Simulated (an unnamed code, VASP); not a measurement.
# W (Li/W(110)): VASP beside the unnamed code, part 2 of 2

Aim: how closely do two programs agree when they are given the same cell, functional and k mesh? The cell is taken from a series of runs on this material, whose earlier steps may have relaxed, scaled, displaced or heated it; both programs get it as it stands.

VASP 6.6.1 and the unnamed code.

So far: Set-up; the unnamed code: single point, PBE.

**3. VASP: single point, PBE**

Level of this step: PBE; plane waves and PAW (W) (VASP).

The same cell, functional, mesh and smearing now go to VASP, with its own data sets.

Lines of VASP's logs that name or quote its potential files are left out.

The input, INCAR:

```
SYSTEM = W
PREC = Accurate
ENCUT = 520
EDIFF = 1E-06
NELM = 120
ISMEAR = -1
SIGMA = 0.1
LREAL = .FALSE.
ALGO = Normal
GGA = PE
NBANDS = 64
LASPH = .TRUE.
LORBIT = 11
LWAVE = .FALSE.
LCHARG = .FALSE.
ISIF = 2
LDIPOL = .TRUE.
IDIPOL = 3
DIPOL = 0.5 0.5 0.453
LVHAR = .TRUE.
GGA_COMPAT = .FALSE.
NELMDL = -8
KPAR = 4
```

The input, POSCAR:

```
W
1.0
    4.4689148570     -3.1600000000      0.0000000000
    4.4689148570      3.1600000000      0.0000000000
    0.0000000000      0.0000000000     27.3019646541
W
16
Direct
    0.0000000000      0.0000000000      0.3296466065
    0.2500000000      0.2500000000      0.4114889742
    0.0000000000      0.0000000000      0.4945948221
    0.2477120819      0.2477120819      0.5763070890
    0.0000000000      0.5000000000      0.3296466065
    0.2500000000      0.7500000000      0.4114889742
    0.0000000000      0.5000000000      0.4945835513
    0.2546512886      0.7453487114      0.5747343102
    0.5000000000      0.0000000000      0.3296466065
    0.7500000000      0.2500000000      0.4114889742
    0.5000000000      0.0000000000      0.4945835513
    0.7453487114      0.2546512886      0.5747343102
    0.5000000000      0.5000000000      0.3296466065
    0.7500000000      0.7500000000      0.4114889742
    0.5000000000      0.5000000000      0.4941668570
    0.7522879181      0.7522879181      0.5763070890
```

The input, KPOINTS:

```
Automatic mesh
0
Gamma
6 6 1
0 0 0
```

The projector-augmented-wave data sets are W (PBE family, release 64).

Run with:

```bash
$ mpirun -np 4 vasp_std
```

Numbers of over 12 decimals in the logs are rounded to 6 here.

The log of the run:

```text
[banner, memory and clock lines left out]
running    4 mpi-ranks, on    1 nodes
 distrk:  each k-point on    1 cores,    4 groups
 distr:  one band on    1 cores,    1 groups

 POSCAR found type information on POSCAR W
 POSCAR found :  1 types and      16 ions
 LDA part: xc-table for (Slater+PW92), standard interpolation
 POSCAR, INCAR and KPOINTS ok, starting setup
 FFT: planning ... GRIDC
 FFT: planning ... GRID_SOFT
 FFT: planning ... GRID
 WAVECAR not read
 entering main loop
       N       E                     dE             d eps       ncg     rms          rms(c)
DAV:   1     0.517734202411E+03    0.51773E+03   -0.34491E+04  1664   0.117E+03
DAV:   2    -0.132085515905E+03   -0.64982E+03   -0.61557E+03  2504   0.249E+02
DAV:   3    -0.203915623939E+03   -0.71830E+02   -0.69148E+02  2008   0.801E+01
DAV:   4    -0.209005417162E+03   -0.50898E+01   -0.49901E+01  2696   0.183E+01
DAV:   5    -0.209165820526E+03   -0.16040E+00   -0.15848E+00  2624   0.351E+00
DAV:   6    -0.209173769699E+03   -0.79492E-02   -0.78583E-02  2808   0.653E-01
DAV:   7    -0.209174171817E+03   -0.40212E-03   -0.39783E-03  2640   0.138E-01
DAV:   8    -0.209174207204E+03   -0.35387E-04   -0.35159E-04  2808   0.291E-02    0.738E+01
DAV:   9    -0.201360466985E+03    0.78137E+01   -0.28066E+01  2512   0.158E+01    0.377E+01
DAV:  10    -0.237130003152E+03   -0.35770E+02   -0.18057E+02  2888   0.497E+01    0.273E+01
DAV:  11    -0.243162336863E+03   -0.60323E+01   -0.41413E+02  3184   0.523E+01    0.278E+01
DAV:  12    -0.191919507818E+03    0.51243E+02   -0.16881E+02  2904   0.389E+01    0.818E+00
DAV:  13    -0.196758366976E+03   -0.48389E+01   -0.51308E+01  2752   0.169E+01    0.393E+00
DAV:  14    -0.196933649873E+03   -0.17528E+00   -0.39587E+00  2688   0.512E+00    0.283E+00
[...]
DAV:  30    -0.196868698181E+03   -0.51411E-04   -0.13718E-05  2024   0.112E-02    0.113E-02
DAV:  31    -0.196868705544E+03   -0.73639E-05   -0.33691E-06  1568   0.578E-03    0.581E-03
DAV:  32    -0.196868707852E+03   -0.23077E-05   -0.72350E-07  1216   0.281E-03    0.472E-03
DAV:  33    -0.196868711214E+03   -0.33620E-05   -0.54305E-07  1192   0.221E-03    0.324E-03
DAV:  34    -0.196868718729E+03   -0.75153E-05   -0.75186E-07  1328   0.260E-03    0.126E-03
DAV:  35    -0.196868721007E+03   -0.22771E-05   -0.36869E-07  1168   0.207E-03    0.174E-03
DAV:  36    -0.196868722083E+03   -0.10760E-05   -0.26152E-07  1144   0.143E-03    0.206E-03
DAV:  37    -0.196868722711E+03   -0.62827E-06   -0.12906E-07  1144   0.129E-03
   1 F= -.19686872E+03 E0= -.19666789E+03  d E =-.401672E+00
```

From OUTCAR (step 3):

```text
ion  position               nearest neighbor table
   1  0.000  0.000  0.330-   5 2.74   9 2.74   5 2.74   9 2.74   6 2.74  10 2.74  13 3.16  13 3.16
                             2 3.16  14 3.16
   2  0.250  0.250  0.411-   6 2.74  10 2.74   6 2.74  10 2.74   9 2.74   5 2.74   7 2.76  11 2.76
                            14 3.16  14 3.16   1 3.16  13 3.16  15 3.18   3 3.18
   3  0.000  0.000  0.495-   8 2.72  12 2.72  11 2.74   7 2.74   7 2.74  11 2.74   6 2.76  10 2.76
                             4 3.14  16 3.14  15 3.16  15 3.16  14 3.18   2 3.18
   4  0.248  0.248  0.576-   7 2.73  11 2.73   8 2.74  12 2.74   8 2.74  12 2.74   3 3.14  16 3.16
                            16 3.16  15 3.18
   5  0.000  0.500  0.330-   1 2.74  13 2.74   1 2.74  13 2.74   2 2.74  14 2.74   9 3.16   9 3.16
                             6 3.16  10 3.16
   6  0.250  0.750  0.411-   2 2.74  14 2.74   2 2.74  14 2.74  13 2.74   1 2.74  15 2.76   3 2.76
                            10 3.16  10 3.16   9 3.16   5 3.16  11 3.18   7 3.18
   7  0.000  0.500  0.495-   4 2.73  16 2.73   3 2.74   3 2.74  15 2.74  15 2.74   2 2.76  14 2.76
                            12 3.13   8 3.13  11 3.16  11 3.16   6 3.18  10 3.18
   8  0.255  0.745  0.575-  15 2.69   3 2.72   4 2.74  16 2.74   4 2.74  16 2.74  12 3.10   7 3.13
                            11 3.13  12 3.22
   9  0.500  0.000  0.330-   1 2.74  13 2.74  13 2.74   1 2.74   2 2.74  14 2.74   5 3.16   5 3.16
                             6 3.16  10 3.16
  10  0.750  0.250  0.411-   2 2.74  14 2.74  14 2.74   2 2.74  13 2.74   1 2.74  15 2.76   3 2.76
                             6 3.16   6 3.16   9 3.16   5 3.16  11 3.18   7 3.18
  11  0.500  0.000  0.495-   4 2.73  16 2.73   3 2.74   3 2.74  15 2.74  15 2.74   2 2.76  14 2.76
                            12 3.13   8 3.13   7 3.16   7 3.16   6 3.18  10 3.18
  12  0.745  0.255  0.575-  15 2.69   3 2.72   4 2.74  16 2.74   4 2.74  16 2.74   8 3.10  11 3.13
                             7 3.13   8 3.22
  13  0.500  0.500  0.330-   5 2.74   9 2.74   9 2.74   5 2.74   6 2.74  10 2.74   1 3.16   1 3.16
                             2 3.16  14 3.16
  14  0.750  0.750  0.411-   6 2.74  10 2.74  10 2.74   6 2.74   9 2.74   5 2.74   7 2.76  11 2.76
                             2 3.16   2 3.16   1 3.16  13 3.16  15 3.18   3 3.18
  15  0.500  0.500  0.494-   8 2.69  12 2.69  11 2.74   7 2.74  11 2.74   7 2.74   6 2.76  10 2.76
                             3 3.16   3 3.16   2 3.18  14 3.18   4 3.18  16 3.18
  16  0.752  0.752  0.576-   7 2.73  11 2.73   8 2.74  12 2.74   8 2.74  12 2.74   3 3.14   4 3.16
                             4 3.16  15 3.18

  LATTYP: Found a base centered orthorhombic cell.
 ALAT       =     6.3200000000
 B/A-ratio  =     1.4142135623
 C/A-ratio  =     4.3199311162

 Subroutine GETGRP returns: Found  4 space group operations
 (whereof  4 operations were pure point group operations)

The static configuration has the point symmetry C_2v.

 Found     13 irreducible k-points:

   k-points           NKPTS =     13   k-points in BZ     NKDIM =     13   number of bands    NBANDS=     64

   dimension x,y,z NGX =    42 NGY =   42 NGZ =  210
   dimension x,y,z NGXF=    84 NGYF=   84 NGZF=  420

   ENCUT  =  520.0 eV  38.22 Ry    6.18 a.u.  10.18 10.18 50.76*2*pi/ulx,y,z

   NELECT =      96.0000    total number of electrons

 k-points in reciprocal lattice and weights: Automatic mesh
   0.00000000  0.00000000  0.00000000       0.028
   0.16666667  0.00000000  0.00000000       0.111
   0.33333333  0.00000000  0.00000000       0.111
   0.50000000  0.00000000  0.00000000       0.056
   0.16666667  0.16666667  0.00000000       0.056
   0.33333333  0.16666667  0.00000000       0.111
   0.50000000  0.16666667  0.00000000       0.111
  -0.33333333  0.16666667  0.00000000       0.111
  -0.16666667  0.16666667  0.00000000       0.056
   0.33333333  0.33333333  0.00000000       0.056
   0.50000000  0.33333333  0.00000000       0.111
  -0.33333333  0.33333333  0.00000000       0.056
   0.50000000  0.50000000  0.00000000       0.028

 dipolmoment           0.000000      0.000000     -0.004637 electrons x Angstroem

 average (electrostatic) potential at core
       1 -46.3211       2 -46.4225       3 -46.4068       4 -46.3279       5 -46.3260
       6 -46.4234       7 -46.4173       8 -46.2825       9 -46.3260      10 -46.4234
      11 -46.4173      12 -46.2825      13 -46.3185      14 -46.4225      15 -46.3955
      16 -46.3279

 E-fermi :  -0.6481

 k-point     1 :       0.0000    0.0000    0.0000
  band No.  band energies     occupation
    ...
     38      -1.9967      2.00000
     39      -1.9880      2.00000
     40      -1.8983      1.99999
     41      -1.3042      1.99717
     42      -1.0395      1.96086
     43      -0.1534      0.01410
     44      -0.0835      0.00704
     45      -0.0227      0.00384
     46       0.0679      0.00155
     47       0.0782      0.00140
    ...

 k-point     2 :       0.1667    0.0000    0.0000
  band No.  band energies     occupation
    ...
     41      -1.3727      1.99858
     42      -1.0348      1.95902
     43      -0.6262      0.89105
     44      -0.6165      0.84324
     45      -0.5901      0.71779
     46      -0.5140      0.41464
     47      -0.4012      0.15610
     48      -0.3403      0.08807
     49      -0.1292      0.01110
     50       0.4130      0.00005
    ...

 k-point     3 :       0.3333    0.0000    0.0000
  band No.  band energies     occupation
    ...
     45      -1.4265      1.99917
     46      -1.0747      1.97230
     47      -0.9370      1.89461
     48      -0.6311      0.91532
     49      -0.5598      0.58508
     50      -0.3728      0.11977
     51      -0.1475      0.01330
     52       0.0681      0.00155
     53       0.3331      0.00011
     54       0.7650      0.00000
    ...

  Total      -14.5639611    -19.9046808     -9.2911039      0.0000000      0.0000000      0.0000000
  in kB      -30.2605651    -41.3573536    -19.3047793      0.0000000      0.0000000      0.0000000
  external PRESSURE =     -30.3075660 kB  Pullay stress =       0.0000000 kB

  energy-cutoff  :      520.00
  volume of cell :      771.10
      direct lattice vectors                 reciprocal lattice vectors
     4.468914857 -3.160000000  0.000000000     0.111883984 -0.158227848  0.000000000
     4.468914857  3.160000000  0.000000000     0.111883984  0.158227848  0.000000000
     0.000000000  0.000000000 27.301964654     0.000000000  0.000000000  0.036627401

 POSITION                                       TOTAL-FORCE (eV/Angst)
 -----------------------------------------------------------------------------------
      0.00000      0.00000      9.00000         0.000000      0.000000      0.540425
      2.23446      0.00000     11.23446        -0.009720      0.000000     -0.420770
      0.00000      0.00000     13.50341         0.000000      0.000000      0.189958
      2.21401      0.00000     15.73432         0.080589      0.000000     -0.598243
      2.23446      1.58000      9.00000         0.000000      0.000000      0.552596
      4.46891      1.58000     11.23446         0.000000      0.033506     -0.447023
      2.23446      1.58000     13.50310         0.000000      0.000000      0.260592
      4.46891      1.55060     15.69138         0.000000      0.299534     -0.145212
      2.23446     -1.58000      9.00000         0.000000      0.000000      0.552596
      4.46891     -1.58000     11.23446         0.000000     -0.033506     -0.447023
      2.23446     -1.58000     13.50310         0.000000      0.000000      0.260592
      4.46891     -1.55060     15.69138         0.000000     -0.299534     -0.145212
      4.46891      0.00000      9.00000         0.000000      0.000000      0.529828
      6.70337      0.00000     11.23446         0.009720      0.000000     -0.420770
      4.46891      0.00000     13.49173         0.000000      0.000000      0.335907
      6.72382      0.00000     15.73432        -0.080589      0.000000     -0.598243
 -----------------------------------------------------------------------------------
    total drift:                               -0.000000     -0.000000      0.000043

  FREE ENERGIE OF THE ION-ELECTRON SYSTEM (eV)
  ---------------------------------------------------
  free  energy   TOTEN  =      -196.8687227108 eV

  energy  without entropy=     -196.4670504565  energy(sigma->0) =     -196.66788658

 vacuum level on the upper side and lower side of the slab         4.234         4.264

 total charge
# of ion       s       p       d       tot
------------------------------------------
    1        0.676   0.536   4.032   5.244
    2        0.675   0.694   4.170   5.540
    3        0.678   0.698   4.183   5.559
    4        0.675   0.533   4.036   5.244
    5        0.676   0.536   4.032   5.243
    6        0.675   0.694   4.172   5.541
    7        0.676   0.698   4.174   5.548
    8        0.682   0.547   4.056   5.285
    9        0.676   0.536   4.032   5.243
   10        0.675   0.694   4.172   5.541
   11        0.676   0.698   4.174   5.548
   12        0.682   0.547   4.056   5.285
   13        0.676   0.536   4.033   5.244
   14        0.675   0.694   4.170   5.540
   15        0.682   0.701   4.199   5.583
   16        0.675   0.533   4.036   5.244
--------------------------------------------------
tot         10.830   9.876  65.727  86.433

[... 3 further parts left out ...]
```

**4. Side by side**

Known differences besides the potentials themselves: the data sets hold 224 valence electrons in the unnamed code (on its default PAW (the set named soft_2) files) and 96 in VASP; the cutoff is 420 eV in the unnamed code and 520 eV in VASP. Total energies have different zeros and are not compared.

The two programs side by side:

| quantity | unnamed code | VASP | difference |
| --- | --- | --- | --- |
| work function, lower of the two faces (eV) | 4.87 | 4.88 | -0.01 |
| work function, higher of the two faces (eV) | 4.90 | 4.91 | -0.02 |

Where the cell holds vacuum, a pressure given here is an average over it and none of the material.

**5. What came out**

```
difference in work function, higher of the two faces (single point, PBE) : -0.015 eV
```

**Reading.** The difference in work function, higher of the two faces is -0.015 eV (single point, PBE). The data sets hold unlike numbers of valence electrons (224 in the unnamed code and 96 in VASP), so part of the differences may come from the potentials. How closely two codes agree says nothing of how well the functional describes the real material.

[Lines on the potential files, build, host, timing and source positions are cut from VASP's logs without a mark.]

[Logs are printed without paths, hosts, clocks, repeated set-up lines and the standing remarks that a program may print on its own settings, such as how far it seeks lower states.]

[Hosts, paths, dates, database ids (printed as entryN), source tags and the programs' standing remarks are cut or masked in the printed files.]

[VASP runs that did not converge can be left out without a line of their own.]
